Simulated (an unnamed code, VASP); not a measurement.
**Two plane-wave programs on Os2Rh**

Contents of INCAR:

```
PREC = Accurate ; ENCUT = 600
EDIFF = 1E-6 ; ISMEAR = 0
SIGMA = 0.1 ; LREAL = False
LASPH = True ; NELM = 80
ALGO = Fast ; ISIF = 3
LWAVE = False ; LCHARG = False
GGA = PE ; IBRION = 2
NSW = 90 ; EDIFFG = -0.04
```

KPOINTS

```
regular mesh
0
Gamma
  4 4 4
```

The input POSCAR:

```
Os2Rh
1.0
    0.0000000000      3.4143010041      3.4143010041
    3.4143010041      0.0000000000      3.4143010041
    3.4143010041      3.4143010041      0.0000000000
Os Rh
4 2
Direct
    0.6250000000      0.6250000000      0.6250000000
    0.1250000000      0.6250000000      0.6250000000
    0.6250000000      0.6250000000      0.1250000000
    0.6250000000      0.1250000000      0.6250000000
    0.0000000000      0.0000000000      0.0000000000
    0.2500000000      0.2500000000      0.2500000000
```

Input for the unnamed code:

```yaml
crystal:
  lattice:
    - [0.0, 3.4143010041, 3.4143010041]
    - [3.4143010041, 0.0, 3.4143010041]
    - [3.4143010041, 3.4143010041, 0.0]
  atoms:
    - { symbol: Os, position: [0.625, 0.625, 0.625] }
    - { symbol: Os, position: [0.125, 0.625, 0.625] }
    - { symbol: Os, position: [0.625, 0.625, 0.125] }
    - { symbol: Os, position: [0.625, 0.125, 0.625] }
    - { symbol: Rh, position: [0.0, 0.0, 0.0] }
    - { symbol: Rh, position: [0.25, 0.25, 0.25] }
basis:
  ecutwfc: 420
kpoints:
  mp_grid: { grid: [4, 4, 4] }
hamiltonian:
  xc: pbe
scf:
  occupations: { method: gaussian, width: 0.1 }
  lower_state_search: "off"
output:
  forces: true
  stress: true
  eigenvalues: true
relax:
  adjacent_minimum: "off"
  f_tol: 0.04
  max_steps: 70
  cell: { stress_tol: 0.4 }
```

Alike in both runs: task relaxation of cell and atoms; functional PBE; k mesh 4 × 4 × 4; occupations gaussian, width 0.1 eV; no spin polarisation.

|  | VASP | unnamed code |
| --- | --- | --- |
| version | VASP 6.6.1 | unnamed code |
| potentials or method | VASP PAW PBE potentials, release 64 (Os, Rh_pv) | scalar-relativistic, plane waves, PAW |
| plane-wave cutoff (eV) | 600 | 420 |
| valence electrons in the cell | 62 | 98 |

```csv
,VASP,unnamed code,unnamed code less VASP
"gap on the k mesh at the Fermi level, each at its own relaxed structure (eV)",none,none,-
relaxed volume (Å³/atom),15.48,15.48,0.000
relaxed cell length with the largest relative difference (Å),5.083,5.083,0.0000
energy change over the relaxation (meV/atom),-388,-379,+9.6
```

A gap of «none» marks a metal or a gap that the smearing closes. The two sets of potentials don't hold the same shells in valence.

Caveats: the k mesh is coarse (spacing up to 0.40 Å⁻¹), so the values aren't converged; the volume moved by over 15 % (VASP). Spin-orbit coupling is left out, which matters for the levels of Os.

Run times:

- unnamed code: 22 s of wall time on 1 thread of an Arm Neoverse N1, started by `dft run input.yaml --threads 1 --pin off --max-ram 2560MiB --backend cpu --events-out ev --progress --plain --runs-dir out`.

Each run was timed once on a host shared with other jobs, which can slow it. The unnamed code's time covers its whole relaxation, of 5 steps. The unnamed code was a development build.
